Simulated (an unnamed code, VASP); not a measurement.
# Si7Ge3 (amorphous Si0.7Ge0.3): VASP beside the unnamed code, part 2 of 2

Wanted: the spread between two codes on one cell, functional and k mesh. Of the first pair: The structure shown is the start of the unnamed-code relaxation below; VASP solves that cell, so the two are compared at the walk's first step.

VASP 6.6.1 and the unnamed code.

So far: The structure; the unnamed code: relaxation, PBE.

## (3) VASP: single point, PBE, start cell, pair 1

Level of this step: PBE; plane waves and PAW (Si, Ge_d) (VASP).

The same cell, functional, mesh and smearing now go to VASP, with its own data sets.

Lines of VASP's logs that name or quote its potential files are left out.

The input, INCAR:

```
SYSTEM = Si7Ge3
PREC = Accurate
ENCUT = 410
EDIFF = 1E-06
NELM = 120
ISMEAR = -1
SIGMA = 0.025
LREAL = Auto
ALGO = Normal
GGA = PE
NBANDS = 512
LORBIT = 11
LWAVE = .FALSE.
LCHARG = .FALSE.
ISIF = 2
LASPH = .TRUE.
GGA_COMPAT = .FALSE.
EFERMI = MIDGAP
NCORE = 4
```

The input, POSCAR:

```
Si7Ge3
1.0
   13.7704000000      0.0000000000      0.0000000000
    0.0000000000     13.7704000000      0.0000000000
    0.0000000000      0.0000000000     13.7704000000
Si Ge
84 36
Direct
    0.2508423866      0.7482208215      0.4031328066
    0.7692223901      0.9758322198      0.8658572010
    0.7191076512      0.9651135769      0.1404679603
    0.8432071690      0.0732367978      0.2006985999
    0.0909414396      0.7894687155      0.1110933597
    0.6615566723      0.8625602742      0.7802968686
    0.0769476558      0.6278684715      0.4547798176
    0.8451388485      0.6243173764      0.6441425086
    0.2718875269      0.2969267414      0.2580825539
    0.0700488003      0.8821021902      0.2621710335
    0.3743391623      0.3570920235      0.7374876547
    0.4741619706      0.4792090281      0.5188520304
    0.3328879335      0.1309112299      0.8532431883
    0.9910895835      0.3110076686      0.9121013188
    0.8590527508      0.9571980480      0.4882428978
    0.2701010864      0.0220400279      0.1037370011
    0.0972012432      0.3670118515      0.6289432406
    0.9728185093      0.6665311102      0.7601304247
    0.5586693197      0.9446711788      0.2241183989
    0.6391898565      0.5217422878      0.4906829141
    0.9603134259      0.1727328182      0.8078705049
    0.4702477778      0.7689319119      0.5550310812
    0.6856082612      0.1484633707      0.4450270145
    0.5960974264      0.4127403707      0.3513478185
    0.2578283855      0.5963298089      0.5114230523
    0.4951780631      0.1988685877      0.8620374136
    0.3883474699      0.5519520130      0.3802794400
    0.1966319061      0.1501408819      0.3454365886
    0.8006811712      0.8707808052      0.0106024516
    0.5012708418      0.5198469180      0.9687736013
[... 84 atom lines left out ...]
    0.8173981874      0.6057993958      0.1786295242
    0.0741227561      0.8946726312      0.8609408587
    0.0809780399      0.0698599895      0.8879480625
    0.2198774182      0.4161534886      0.5130787777
    0.0131513972      0.1472433626      0.3775707314
    0.8248199036      0.6851217103      0.3460030210
```

The input, KPOINTS:

```
Automatic mesh
0
Gamma
1 1 1
0 0 0
```

The projector-augmented-wave data sets are Si and Ge_d (PBE family, release 64).

Launch:

```console
$ mpirun -np 16 vasp_gam
```

Numbers of over 12 decimals in the logs are rounded to 6 here.

The log of the run:

```text
[banner, memory and clock lines left out]
running   16 mpi-ranks, on    1 nodes
[...]
LDA part: xc-table for (Slater+PW92), standard interpolation
 POSCAR, INCAR and KPOINTS ok, starting setup
[...]
entering main loop
       N       E                     dE             d eps       ncg     rms          rms(c)
DAV:   1     0.152844184541E+05    0.15284E+05   -0.26257E+05  1152   0.293E+03
DAV:   2     0.281127960945E+04   -0.12473E+05   -0.12092E+05  1024   0.776E+02
DAV:   3    -0.124228086990E+03   -0.29355E+04   -0.27554E+04  1160   0.243E+02
DAV:   4    -0.554249088045E+03   -0.43002E+03   -0.40413E+03  1272   0.948E+01
[...]
DAV:  18    -0.573941809580E+03   -0.56714E-05   -0.11585E-05  1192   0.112E-02    0.269E-03
DAV:  19    -0.573941810951E+03   -0.13704E-05   -0.25221E-06   880   0.525E-03    0.131E-03
DAV:  20    -0.573941811356E+03   -0.40491E-06   -0.78663E-07   688   0.502E-03
   1 F= -.57394181E+03 E0= -.57389459E+03  d E =-.944481E-01
```

OUTCAR, selected parts (step 3):

```text
  FREE ENERGIE OF THE ION-ELECTRON SYSTEM (eV)
  ---------------------------------------------------
  free  energy   TOTEN  =      -573.9418113555 eV

  energy  without entropy=     -573.8473632575  energy(sigma->0) =     -573.89458731

[... 1 further part left out ...]
```

The run ends at a pressure of -2.23 GPa, with forces up to 1.0 eV/Å.

## (4) Comparison

Known differences besides the potentials themselves: the cutoff is 420 eV in the unnamed code and 410 eV in VASP (PREC = Accurate, projectors in real space). Total energies have different zeros and are not compared.

Forces on 9 of the 120 atoms, those with the largest forces and the largest differences (eV/Å; atoms numbered as in POSCAR):

```
 atom         unnamed x, y, z            VASP x, y, z
 Si18  -0.290, -0.352, -0.614  -0.292, -0.353, -0.614
 Si30     0.054, 0.594, 0.844     0.053, 0.596, 0.845
 Si67   -0.947, 0.012, -0.098   -0.950, 0.010, -0.104
 Si69   -0.709, -0.429, 0.441   -0.710, -0.433, 0.442
 Si70   0.215, -0.596, -0.445   0.212, -0.594, -0.448
 Ge94  -0.288, -0.037, -0.182  -0.287, -0.041, -0.190
 Ge99    0.795, 0.114, -0.073    0.803, 0.116, -0.072
Ge105    0.281, -0.675, 0.536    0.282, -0.672, 0.536
Ge106    -0.368, 0.312, 0.048    -0.371, 0.320, 0.056
```

The forces differ by 2.6 meV/Å r.m.s., which is 0.9 % of the r.m.s. force of 0.274 eV/Å (both taken over all components).

## (5) the unnamed code: relaxation, PBE

This run makes the geometry at which the two programs are then compared.

The structure compared here is the end of the unnamed-code relaxation.

This is the run of step 2 again, met here at its other cell.

## (6) VASP: single point, PBE, relaxed atoms in a fixed cell, pair 2

The same cell, functional, mesh and smearing now go to VASP, with its own data sets.

INCAR is that of step 3.

The input, POSCAR:

```
Si7Ge3
1.0
   13.7704000000      0.0000000000      0.0000000000
    0.0000000000     13.7704000000      0.0000000000
    0.0000000000      0.0000000000     13.7704000000
Si Ge
84 36
Direct
    0.2370500000      0.7591100000      0.4039000000
    0.7297900000      0.9153400000      0.8836800000
    0.7170200000      0.9503100000      0.1457000000
    0.8371700000      0.0669400000      0.2034100000
    0.0781700000      0.7931600000      0.1026900000
    0.6549000000      0.8226500000      0.7627300000
    0.0804500000      0.6215000000      0.4748300000
    0.8493000000      0.6191200000      0.6453300000
    0.2730800000      0.3299800000      0.2637800000
    0.0709900000      0.9057500000      0.2422100000
    0.3592900000      0.3444700000      0.7061400000
    0.4709100000      0.4792900000      0.5171100000
    0.3286000000      0.1058400000      0.8396900000
    0.0077300000      0.3658100000      0.9232200000
    0.8872500000      0.9718400000      0.5070600000
    0.2894400000      0.9683400000      0.0900100000
    0.0939800000      0.3875100000      0.6305900000
    0.9768900000      0.6732100000      0.7559800000
    0.5583600000      0.9284300000      0.2167700000
    0.6355700000      0.5207100000      0.4955800000
    0.9675500000      0.2373400000      0.8147100000
    0.4940200000      0.7582100000      0.5368100000
    0.6512400000      0.1065500000      0.4281600000
    0.5860900000      0.3698800000      0.4125400000
    0.2713000000      0.6091800000      0.4989900000
    0.4271500000      0.2598700000      0.8401600000
    0.3924600000      0.5539600000      0.3750000000
    0.2214500000      0.1608100000      0.3199700000
    0.7787300000      0.8367400000      0.0271500000
    0.5026500000      0.5419500000      0.0226900000
[... 84 atom lines left out ...]
    0.8275000000      0.6053200000      0.1689800000
    0.0417500000      0.9271100000      0.8833700000
    0.0601200000      0.1036100000      0.8784700000
    0.2270000000      0.4321600000      0.5175300000
    0.0453500000      0.1563300000      0.3486900000
    0.8484300000      0.6859300000      0.3386900000
```

KPOINTS is that of step 3.

Launch:

```console
$ mpirun -np 16 vasp_gam
```

The log of the run:

```text
[... set-up lines as in an earlier step ...]
 entering main loop
       N       E                     dE             d eps       ncg     rms          rms(c)
DAV:   1     0.152142914933E+05    0.15214E+05   -0.26388E+05  1184   0.294E+03
DAV:   2     0.281951701071E+04   -0.12395E+05   -0.12015E+05  1024   0.785E+02
DAV:   3    -0.134337863393E+03   -0.29539E+04   -0.27733E+04  1168   0.243E+02
DAV:   4    -0.568134809299E+03   -0.43380E+03   -0.41238E+03  1280   0.961E+01
[...]
DAV:  17    -0.583281105052E+03   -0.51390E-05   -0.21895E-05  1104   0.168E-02    0.308E-03
DAV:  18    -0.583281106576E+03   -0.15238E-05   -0.86336E-06   832   0.100E-02    0.187E-03
DAV:  19    -0.583281107316E+03   -0.74059E-06   -0.30434E-06   808   0.662E-03
   1 F= -.58328111E+03 E0= -.58327350E+03  d E =-.152172E-01
```

Parts of OUTCAR (step 6):

```text
  FREE ENERGIE OF THE ION-ELECTRON SYSTEM (eV)
  ---------------------------------------------------
  free  energy   TOTEN  =      -583.2811073162 eV

  energy  without entropy=     -583.2658901469  energy(sigma->0) =     -583.27349873
```

The run ends at a pressure of -1.38 GPa, with forces up to 0.027 eV/Å.

## (7) Comparison

Compared:

```
              quantity  unnamed  VASP  difference
gap on the k mesh (eV)   0.169  0.168      +0.001
```

The largest component of a force difference here is 9 meV/Å. A gap on the mesh is an upper bound, since the band edges may lie between its points.

## (8) Results

- r.m.s. force difference (single point, PBE, start cell, pair 1): 0.95 % of the r.m.s. force
- difference in gap on the k mesh (single point, PBE, relaxed atoms in a fixed cell, pair 2): 6.4e-4 eV

In words: The r.m.s. force difference is 0.95 % of the r.m.s. force (single point, PBE, start cell, pair 1), within the 3 % picked in this series as the mark of a large difference. How closely two codes agree says nothing of how well the functional describes the real material.

[Lines on the potential files, build, host, timing and source positions are cut from VASP's logs without a mark.]

[Logs are printed without paths, hosts, clocks, repeated set-up lines and the standing remarks that a program may print on its own settings, such as how far it seeks lower states.]

[Hosts, paths, dates, database ids (printed as entryN), source tags and the programs' standing remarks are cut or masked in the printed files.]

[VASP runs that did not converge can be left out without a line of their own.]
